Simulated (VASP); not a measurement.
# How smearing and SCF solver change a VASP run on ZnAu

How sensitive are energy and pressure of ZnAu to the smearing and SCF solver? The series runs use PBE. The smearing tried: ISMEAR = -1, SIGMA = 0.01; ISMEAR = -1, SIGMA = 0.05; ISMEAR = -1, SIGMA = 0.1; ISMEAR = -1, SIGMA = 0.2; ISMEAR = -1, SIGMA = 0.5; ISMEAR = 1, SIGMA = 0.01; ISMEAR = 1, SIGMA = 0.05; ISMEAR = 1, SIGMA = 0.1; ISMEAR = 1, SIGMA = 0.2; ISMEAR = 1, SIGMA = 0.5; ISMEAR = -5. The SCF solver tried: ALGO = Normal; ALGO = Fast; ALGO = VeryFast; ALGO = All; ALGO = Damped; AMIX = 0.1, BMIX = 0.01; AMIX = 0.8; IMIX = 1, AMIX = 0.2. The start is a cell from a database of measured crystal structures.

Method: PBE; plane waves and PAW (Zn, Au), in VASP 6.6.1.

## 1. Starting point

The structure is cubic, space group Pm-3m (No. 221). The conventional cell has a = 3.147 Å, b = 3.147 Å, c = 3.147 Å, α = 90.00°, β = 90.00°, γ = 90.00°. Nearest to Zn lie 8 Au at 2.73 Å. Au has 8 Zn at 2.73 Å nearest. Farther neighbours are not listed.

Structure file:

```cif
data_structure
_symmetry_space_group_name_H-M 'Pm-3m'
_symmetry_Int_Tables_number 221
_cell_length_a 3.1470
_cell_length_b 3.1470
_cell_length_c 3.1470
_cell_angle_alpha 90.000
_cell_angle_beta 90.000
_cell_angle_gamma 90.000
_cell_volume 31.17
loop_
_atom_site_label
_atom_site_type_symbol
_atom_site_symmetry_multiplicity
_atom_site_Wyckoff_symbol
_atom_site_fract_x
_atom_site_fract_y
_atom_site_fract_z
_atom_site_occupancy
Zn1 Zn 1 b 0.50000 0.50000 0.50000 1
Au1 Au 1 a 0.00000 0.00000 0.00000 1
```

## 2. Smearing: ISMEAR = -1, SIGMA = 0.01

Smearing steadies the sum over the Fermi surface at the price of an entropy term. PBE, the usual starting point, adds the gradient of the density.

INCAR

```
SYSTEM = ZnAu
PREC = Accurate
ENCUT = 400
EDIFF = 1E-06
NELM = 100
ISMEAR = -1
SIGMA = 0.01
LREAL = .FALSE.
ALGO = Normal
GGA = PE
NBANDS = 17
LASPH = .TRUE.
LORBIT = 11
LWAVE = .FALSE.
LCHARG = .FALSE.
KPAR = 2
ISIF = 2
```

POSCAR

```
ZnAu
1.0
    3.1470000000      0.0000000000      0.0000000000
    0.0000000000      3.1470000000      0.0000000000
    0.0000000000      0.0000000000      3.1470000000
Zn Au
1 1
Direct
    0.5000000000      0.5000000000      0.5000000000
    0.0000000000      0.0000000000      0.0000000000
```

KPOINTS

```
Automatic mesh
0
Gamma
7 7 7
0 0 0
```

PAW data sets: Zn and Au (PBE family, release 64).

Started as:

```
$ mpirun -np 2 vasp_std
```

The log of the run:

```text
[banner, memory and clock lines left out]
running    2 mpi-ranks, on    1 nodes
 distrk:  each k-point on    1 cores,    2 groups
 distr:  one band on    1 cores,    1 groups

 POSCAR found type information on POSCAR ZnAu
 POSCAR found :  2 types and       2 ions
 LDA part: xc-table for (Slater+PW92), standard interpolation
 POSCAR, INCAR and KPOINTS ok, starting setup
 FFT: planning ... GRIDC
 FFT: planning ... GRID_SOFT
 FFT: planning ... GRID
 WAVECAR not read
 entering main loop
       N       E                     dE             d eps       ncg     rms          rms(c)
DAV:   1     0.106243817236E+03    0.10624E+03   -0.97924E+03   720   0.146E+03
DAV:   2    -0.162584367797E+01   -0.10787E+03   -0.10285E+03   699   0.272E+02
DAV:   3    -0.516785975781E+01   -0.35420E+01   -0.35210E+01   781   0.576E+01
DAV:   4    -0.519599273795E+01   -0.28133E-01   -0.28125E-01   747   0.450E+00
DAV:   5    -0.519630335818E+01   -0.31062E-03   -0.31062E-03   776   0.506E-01    0.850E+00
DAV:   6    -0.477233482122E+01    0.42397E+00   -0.12910E+00   737   0.127E+01    0.544E+00
DAV:   7    -0.474633399216E+01    0.26001E-01   -0.30082E-02   880   0.380E+00    0.289E+00
DAV:   8    -0.473792072051E+01    0.84133E-02   -0.10025E-02   743   0.105E+00    0.156E-01
DAV:   9    -0.473792857426E+01   -0.78538E-05   -0.34338E-04   784   0.270E-01    0.758E-02
DAV:  10    -0.473793920881E+01   -0.10635E-04   -0.43411E-05   833   0.820E-02    0.181E-02
DAV:  11    -0.473794008268E+01   -0.87387E-06   -0.43067E-06   706   0.453E-02
   1 F= -.47379401E+01 E0= -.47374530E+01  d E =-.974251E-03
```

Run time: 3.8 s. Hardware: 2 MPI ranks of Intel Xeon 6975P-C (Granite Rapids), shared host; peak memory 0.26 GiB; 5.8 s of CPU time.

Lines that name or quote the potential files are left out of all logs, and their timing lines are given in words.

Parts of OUTCAR (step 2):

```text
ion  position               nearest neighbor table
   1  0.500  0.500  0.500-   2 2.73   2 2.73   2 2.73   2 2.73   2 2.73   2 2.73   2 2.73   2 2.73

  LATTYP: Found a simple cubic cell.
 ALAT       =     3.1470000000

 Subroutine GETGRP returns: Found 48 space group operations
 (whereof 48 operations were pure point group operations)

The static configuration has the point symmetry O_h .

 Found     20 irreducible k-points:

   k-points           NKPTS =     20   k-points in BZ     NKDIM =     20   number of bands    NBANDS=     17

   dimension x,y,z NGX =    24 NGY =   24 NGZ =   24
   dimension x,y,z NGXF=    48 NGYF=   48 NGZF=   48

   ENCUT  =  400.0 eV  29.40 Ry    5.42 a.u.   5.13  5.13  5.13*2*pi/ulx,y,z

   NELECT =      23.0000    total number of electrons

 k-points in reciprocal lattice and weights: Automatic mesh
   0.00000000  0.00000000  0.00000000       0.003
   0.14285714  0.00000000  0.00000000       0.017
   0.28571429  0.00000000  0.00000000       0.017
   0.42857143  0.00000000  0.00000000       0.017
   0.14285714  0.14285714  0.00000000       0.035
   0.28571429  0.14285714  0.00000000       0.070
   0.42857143  0.14285714  0.00000000       0.070
   0.28571429  0.28571429  0.00000000       0.035
   0.42857143  0.28571429  0.00000000       0.070
[...]
0.42857143  0.42857143  0.28571429       0.070
   0.42857143  0.42857143  0.42857143       0.023

 average (electrostatic) potential at core
       1 -32.8164       2 -67.2376

 E-fermi :   7.3215

 k-point     1 :       0.0000    0.0000    0.0000
  band No.  band energies     occupation
    ...
      7       1.6612      2.00000
      8       1.6612      2.00000
      9       3.3475      2.00000
     10       3.3475      2.00000
     11       3.3475      2.00000
     12      12.0940      0.00000
     13      12.0940      0.00000
     14      12.0940      0.00000
     15      15.9499      0.00000
     16      19.2275      0.00000
    ...

 k-point     2 :       0.1429    0.0000    0.0000
  band No.  band energies     occupation
    ...
      7       1.6042      2.00000
      8       1.7562      2.00000
      9       3.0928      2.00000
     10       3.0928      2.00000
     11       3.3190      2.00000
     12       9.8990      0.00000
     13      12.7569      0.00000
     14      12.7569      0.00000
     15      17.0008      0.00000
     16      18.8704      0.00000
    ...

 k-point     3 :       0.2857    0.0000    0.0000
  band No.  band energies     occupation
    ...
      8       1.9380      2.00000
      9       2.5843      2.00000
     10       2.5843      2.00000
     11       3.2532      2.00000
     12       6.9121      2.00000
     13      14.4904      0.00000
     14      14.4904      0.00000
     15      17.5640      0.00000
     16      18.1312      0.00000
     17      22.6564      0.00000

  Total        0.8453925      0.8453925      0.8453925      0.0000000      0.0000000     -0.0000000
  in kB       43.4589032     43.4589032     43.4589032      0.0000000      0.0000000     -0.0000000
  external PRESSURE =      43.4589032 kB  Pullay stress =       0.0000000 kB

  energy-cutoff  :      400.00
  volume of cell :       31.17
      direct lattice vectors                 reciprocal lattice vectors
     3.147000000  0.000000000  0.000000000     0.317762949  0.000000000  0.000000000
     0.000000000  3.147000000  0.000000000     0.000000000  0.317762949  0.000000000
     0.000000000  0.000000000  3.147000000     0.000000000  0.000000000  0.317762949

 POSITION                                       TOTAL-FORCE (eV/Angst)
 -----------------------------------------------------------------------------------
      1.57350      1.57350      1.57350         0.000000      0.000000      0.000000
      0.00000      0.00000      0.00000         0.000000      0.000000      0.000000
 -----------------------------------------------------------------------------------
    total drift:                                0.000000      0.000000     -0.000000

  FREE ENERGIE OF THE ION-ELECTRON SYSTEM (eV)
  ---------------------------------------------------
  free  energy   TOTEN  =        -4.7379400827 eV

  energy  without entropy=       -4.7369658320  energy(sigma->0) =       -4.73745296

 total charge
# of ion       s       p       d       tot
------------------------------------------
    1        0.520   0.450   9.770  10.740
    2        0.617   0.399   8.711   9.726
--------------------------------------------------
tot          1.137   0.848  18.481  20.466

[... 3 further parts left out ...]
```

This run has no spin polarisation. Its electron count is odd, so without a moment it is a metal by construction. The k-mesh is coarse for a metal.

Numbers from this step:

```yaml
scf_cycles: 11
electrons: 23
bands: 17
irreducible_k_points: 20
symmetry_operations: 48
free_energy_toten: -4.738 eV
energy_at_zero_smearing: -4.737 eV
fermi_energy: 7.322 eV
pressure: 4.346 GPa
metallic: yes
```

The series starts at -2.3687 eV an atom and 4.35 GPa, after 11 cycles in 3.8 s. The entropy term T·S comes to 0.49 meV an atom in size.

## 3. Smearing: ISMEAR = -1, SIGMA = 0.05

Changes to INCAR since step 2:

```diff
@@ -6,3 +6,3 @@
 ISMEAR = -1
-SIGMA = 0.01
+SIGMA = 0.05
 LREAL = .FALSE.
```

POSCAR is that of step 2.

KPOINTS is that of step 2.

Started as:

```
$ mpirun -np 2 vasp_std
```

The log of the run:

```text
[... set-up lines as in an earlier step ...]
 entering main loop
       N       E                     dE             d eps       ncg     rms          rms(c)
DAV:   1     0.106240677848E+03    0.10624E+03   -0.97924E+03   720   0.146E+03
DAV:   2    -0.162982358125E+01   -0.10787E+03   -0.10297E+03   699   0.272E+02
DAV:   3    -0.517347504759E+01   -0.35437E+01   -0.35215E+01   781   0.576E+01
DAV:   4    -0.520156407325E+01   -0.28089E-01   -0.28081E-01   747   0.450E+00
[...]
DAV:   9    -0.474281862456E+01   -0.21898E-05   -0.31233E-04   800   0.286E-01    0.748E-02
DAV:  10    -0.474282907158E+01   -0.10447E-04   -0.42011E-05   780   0.742E-02    0.193E-02
DAV:  11    -0.474283002610E+01   -0.95452E-06   -0.35067E-06   703   0.357E-02
   1 F= -.47428300E+01 E0= -.47392992E+01  d E =-.706160E-02
```

The job ended after 3.8 s (2 MPI ranks; peak memory 0.25 GiB).

Parts of OUTCAR (step 3):

```text
  Total        0.8400482      0.8400482      0.8400482      0.0000000      0.0000000      0.0000000
  in kB       43.1841677     43.1841677     43.1841677      0.0000000      0.0000000      0.0000000
  external PRESSURE =      43.1841677 kB  Pullay stress =       0.0000000 kB

  FREE ENERGIE OF THE ION-ELECTRON SYSTEM (eV)
  ---------------------------------------------------
  free  energy   TOTEN  =        -4.7428300261 eV

  energy  without entropy=       -4.7357684245  energy(sigma->0) =       -4.73929923

[... 3 parts as in an earlier step ...]

[... 1 further part left out ...]
[key lines of the parts left out:]
E-fermi :   7.2943
```

Against the run before the energy at zero width moves by -0.92 meV an atom and the pressure by -0.03 GPa, after 11 cycles in 3.8 s. The entropy term T·S comes to 3.53 meV an atom in size.

## 4. Smearing: ISMEAR = -1, SIGMA = 0.1

Changes to INCAR since step 3:

```diff
@@ -6,3 +6,3 @@
 ISMEAR = -1
-SIGMA = 0.05
+SIGMA = 0.1
 LREAL = .FALSE.
```

POSCAR is that of step 3.

KPOINTS is that of step 3.

Started as:

```
$ mpirun -np 2 vasp_std
```

The log of the run:

```text
[... set-up lines as in an earlier step ...]
 entering main loop
       N       E                     dE             d eps       ncg     rms          rms(c)
DAV:   1     0.106230279911E+03    0.10623E+03   -0.97924E+03   720   0.146E+03
DAV:   2    -0.163617847545E+01   -0.10787E+03   -0.10308E+03   699   0.272E+02
DAV:   3    -0.518122594758E+01   -0.35450E+01   -0.35235E+01   781   0.576E+01
DAV:   4    -0.520930479282E+01   -0.28079E-01   -0.28071E-01   747   0.450E+00
[...]
DAV:   9    -0.475037118012E+01   -0.29893E-06   -0.30490E-04   783   0.292E-01    0.743E-02
DAV:  10    -0.475038164815E+01   -0.10468E-04   -0.42285E-05   755   0.725E-02    0.195E-02
DAV:  11    -0.475038264745E+01   -0.99930E-06   -0.31514E-06   704   0.317E-02
   1 F= -.47503826E+01 E0= -.47422751E+01  d E =-.162152E-01
```

The job ended after 3 s (2 MPI ranks; peak memory 0.26 GiB).

OUTCAR, selected parts (step 4):

```text
  Total        0.8390011      0.8390011      0.8390011     -0.0000000      0.0000000     -0.0000000
  in kB       43.1303382     43.1303382     43.1303382     -0.0000000      0.0000000     -0.0000000
  external PRESSURE =      43.1303382 kB  Pullay stress =       0.0000000 kB

  FREE ENERGIE OF THE ION-ELECTRON SYSTEM (eV)
  ---------------------------------------------------
  free  energy   TOTEN  =        -4.7503826475 eV

  energy  without entropy=       -4.7341674958  energy(sigma->0) =       -4.74227507

[... 3 parts as in an earlier step ...]

[... 1 further part left out ...]
[key lines of the parts left out:]
E-fermi :   7.2426
```

Against the run before the energy at zero width moves by -1.49 meV an atom and the pressure by -0.01 GPa, after 11 cycles in 3 s. The entropy term T·S comes to 8.11 meV an atom in size.

## 5. Smearing: ISMEAR = -1, SIGMA = 0.2

Changes to INCAR since step 4:

```diff
@@ -6,3 +6,3 @@
 ISMEAR = -1
-SIGMA = 0.1
+SIGMA = 0.2
 LREAL = .FALSE.
```

POSCAR is that of step 4.

KPOINTS is that of step 4.

Started as:

```
$ mpirun -np 2 vasp_std
```

The log of the run:

```text
[... set-up lines as in an earlier step ...]
 entering main loop
       N       E                     dE             d eps       ncg     rms          rms(c)
DAV:   1     0.106198523234E+03    0.10620E+03   -0.97924E+03   720   0.146E+03
DAV:   2    -0.165656885804E+01   -0.10786E+03   -0.10313E+03   699   0.272E+02
DAV:   3    -0.520202171438E+01   -0.35455E+01   -0.35248E+01   781   0.576E+01
DAV:   4    -0.523009595618E+01   -0.28074E-01   -0.28067E-01   747   0.450E+00
[...]
DAV:  10    -0.477132519130E+01   -0.10262E-04   -0.43285E-05   748   0.715E-02    0.195E-02
DAV:  11    -0.477132619969E+01   -0.10084E-05   -0.29047E-06   703   0.306E-02    0.487E-03
DAV:  12    -0.477132598897E+01    0.21072E-06   -0.14343E-07   356   0.128E-02
   1 F= -.47713260E+01 E0= -.47440870E+01  d E =-.544780E-01
```

Run time: 4.4 s. Hardware: 2 MPI ranks; peak memory 0.26 GiB; 7.1 s of CPU time.

From OUTCAR (step 5):

```text
  Total        0.8843186      0.8843186      0.8843186      0.0000000      0.0000000     -0.0000000
  in kB       45.4599674     45.4599674     45.4599674      0.0000000      0.0000000     -0.0000000
  external PRESSURE =      45.4599674 kB  Pullay stress =       0.0000000 kB

  FREE ENERGIE OF THE ION-ELECTRON SYSTEM (eV)
  ---------------------------------------------------
  free  energy   TOTEN  =        -4.7713259890 eV

  energy  without entropy=       -4.7168480241  energy(sigma->0) =       -4.74408701

[... 3 parts as in an earlier step ...]

[... 1 further part left out ...]
[key lines of the parts left out:]
E-fermi :   7.1779
```

Against the run before the energy at zero width moves by -0.91 meV an atom and the pressure by +0.23 GPa, after 12 cycles in 4.4 s. The entropy term T·S comes to 27.24 meV an atom in size.

## 6. Smearing: ISMEAR = -1, SIGMA = 0.5

Changes to INCAR since step 5:

```diff
@@ -6,3 +6,3 @@
 ISMEAR = -1
-SIGMA = 0.2
+SIGMA = 0.5
 LREAL = .FALSE.
```

POSCAR is that of step 5.

KPOINTS is that of step 5.

Started as:

```
$ mpirun -np 2 vasp_std
```

The log of the run:

```text
[... set-up lines as in an earlier step ...]
 entering main loop
       N       E                     dE             d eps       ncg     rms          rms(c)
DAV:   1     0.105972745186E+03    0.10597E+03   -0.97924E+03   720   0.146E+03
DAV:   2    -0.182976303873E+01   -0.10780E+03   -0.10318E+03   699   0.272E+02
DAV:   3    -0.537669840684E+01   -0.35469E+01   -0.35264E+01   781   0.576E+01
DAV:   4    -0.540481459786E+01   -0.28116E-01   -0.28108E-01   747   0.450E+00
[...]
DAV:   9    -0.493364742127E+01    0.38717E-04   -0.31399E-04   774   0.479E-01    0.797E-02
DAV:  10    -0.493365796166E+01   -0.10540E-04   -0.65150E-05   718   0.717E-02    0.160E-02
DAV:  11    -0.493365892033E+01   -0.95867E-06   -0.10132E-06   515   0.112E-02
   1 F= -.49336589E+01 E0= -.47244468E+01  d E =-.418424E+00
```

It took 3.4 s on 2 MPI ranks; peak memory 0.26 GiB.

Parts of OUTCAR (step 6):

```text
  Total        1.0901137      1.0901137      1.0901137      0.0000000     -0.0000000      0.0000000
  in kB       56.0392309     56.0392309     56.0392309      0.0000000     -0.0000000      0.0000000
  external PRESSURE =      56.0392309 kB  Pullay stress =       0.0000000 kB

  FREE ENERGIE OF THE ION-ELECTRON SYSTEM (eV)
  ---------------------------------------------------
  free  energy   TOTEN  =        -4.9336589203 eV

  energy  without entropy=       -4.5152345942  energy(sigma->0) =       -4.72444676

[... 3 parts as in an earlier step ...]

[... 1 further part left out ...]
[key lines of the parts left out:]
E-fermi :   7.1667
```

Against the run before the energy at zero width moves by +9.82 meV an atom and the pressure by +1.06 GPa, after 11 cycles in 3.4 s. The entropy term T·S comes to 209.21 meV an atom in size.

## 7. Smearing: ISMEAR = 1, SIGMA = 0.01

Changes to INCAR since step 6:

```diff
@@ -5,4 +5,4 @@
 NELM = 100
-ISMEAR = -1
-SIGMA = 0.5
+ISMEAR = 1
+SIGMA = 0.01
 LREAL = .FALSE.
```

POSCAR is that of step 6.

KPOINTS is that of step 6.

Started as:

```
$ mpirun -np 2 vasp_std
```

The log of the run:

```text
[... set-up lines as in an earlier step ...]
 entering main loop
       N       E                     dE             d eps       ncg     rms          rms(c)
DAV:   1     0.106243956840E+03    0.10624E+03   -0.97924E+03   720   0.146E+03
DAV:   2    -0.162507191545E+01   -0.10787E+03   -0.10285E+03   699   0.272E+02
DAV:   3    -0.516706080388E+01   -0.35420E+01   -0.35210E+01   781   0.576E+01
DAV:   4    -0.519519864299E+01   -0.28138E-01   -0.28130E-01   747   0.450E+00
[...]
DAV:   9    -0.473715618379E+01   -0.81962E-05   -0.34531E-04   784   0.270E-01    0.759E-02
DAV:  10    -0.473716682103E+01   -0.10637E-04   -0.43421E-05   833   0.825E-02    0.180E-02
DAV:  11    -0.473716768617E+01   -0.86514E-06   -0.43880E-06   706   0.461E-02
   1 F= -.47371677E+01 E0= -.47371020E+01  d E =-.197025E-03
```

The job ended after 3.4 s (2 MPI ranks; peak memory 0.26 GiB; 5.4 s of CPU time).

From OUTCAR (step 7):

```text
  Total        0.8452482      0.8452482      0.8452482     -0.0000000      0.0000000     -0.0000000
  in kB       43.4514851     43.4514851     43.4514851     -0.0000000      0.0000000     -0.0000000
  external PRESSURE =      43.4514851 kB  Pullay stress =       0.0000000 kB

  FREE ENERGIE OF THE ION-ELECTRON SYSTEM (eV)
  ---------------------------------------------------
  free  energy   TOTEN  =        -4.7371676862 eV

  energy  without entropy=       -4.7369706610  energy(sigma->0) =       -4.73710201

[... 3 parts as in an earlier step ...]

[... 1 further part left out ...]
[key lines of the parts left out:]
E-fermi :   7.3221
```

Against the first of the series the energy at zero width moves by +0.18 meV an atom while the pressure stays within 0.01 GPa, after 11 cycles in 3.4 s. The entropy term T·S comes to 0.10 meV an atom in size.

## 8. Smearing: ISMEAR = 1, SIGMA = 0.05

Changes to INCAR since step 7:

```diff
@@ -6,3 +6,3 @@
 ISMEAR = 1
-SIGMA = 0.01
+SIGMA = 0.05
 LREAL = .FALSE.
```

POSCAR is that of step 7.

KPOINTS is that of step 7.

Started as:

```
$ mpirun -np 2 vasp_std
```

The log of the run:

```text
[... set-up lines as in an earlier step ...]
 entering main loop
       N       E                     dE             d eps       ncg     rms          rms(c)
DAV:   1     0.106244145193E+03    0.10624E+03   -0.97924E+03   720   0.146E+03
DAV:   2    -0.162586001623E+01   -0.10787E+03   -0.10284E+03   699   0.272E+02
DAV:   3    -0.516764800850E+01   -0.35418E+01   -0.35210E+01   781   0.576E+01
DAV:   4    -0.519578402769E+01   -0.28136E-01   -0.28127E-01   747   0.450E+00
[...]
DAV:   9    -0.473787626779E+01   -0.90366E-05   -0.34976E-04   792   0.267E-01    0.760E-02
DAV:  10    -0.473788693202E+01   -0.10664E-04   -0.43074E-05   825   0.834E-02    0.177E-02
DAV:  11    -0.473788779234E+01   -0.86031E-06   -0.44304E-06   706   0.478E-02
   1 F= -.47378878E+01 E0= -.47376780E+01  d E =-.629387E-03
```

It took 2.8 s on 2 MPI ranks; peak memory 0.26 GiB; 4.2 s of CPU time.

OUTCAR, selected parts (step 8):

```text
  Total        0.8467480      0.8467480      0.8467480      0.0000000     -0.0000000      0.0000000
  in kB       43.5285846     43.5285846     43.5285846      0.0000000     -0.0000000      0.0000000
  external PRESSURE =      43.5285846 kB  Pullay stress =       0.0000000 kB

  FREE ENERGIE OF THE ION-ELECTRON SYSTEM (eV)
  ---------------------------------------------------
  free  energy   TOTEN  =        -4.7378877923 eV

  energy  without entropy=       -4.7372584053  energy(sigma->0) =       -4.73767800

[... 3 parts as in an earlier step ...]

[... 1 further part left out ...]
[key lines of the parts left out:]
E-fermi :   7.3229
```

Against the run before the energy at zero width moves by -0.29 meV an atom and the pressure by +0.01 GPa, after 11 cycles in 2.8 s. The entropy term T·S comes to 0.31 meV an atom in size.

[end of part 1 of 3]

[Lines on the potential files, build, host, timing and source positions are cut from VASP's logs without a mark.]

[Logs are printed without paths, hosts, clocks, repeated set-up lines and the standing remarks that a program may print on its own settings, such as how far it seeks lower states.]

[Hosts, paths, dates, database ids (printed as entryN), source tags and the programs' standing remarks are cut or masked in the printed files.]

[A measured line is paired with the nearest computed mode of its activity, which favours agreement.]

[In band tables of VASP the shares of atoms and orbitals are scaled to a sum of 1 inside the atoms' spheres.]
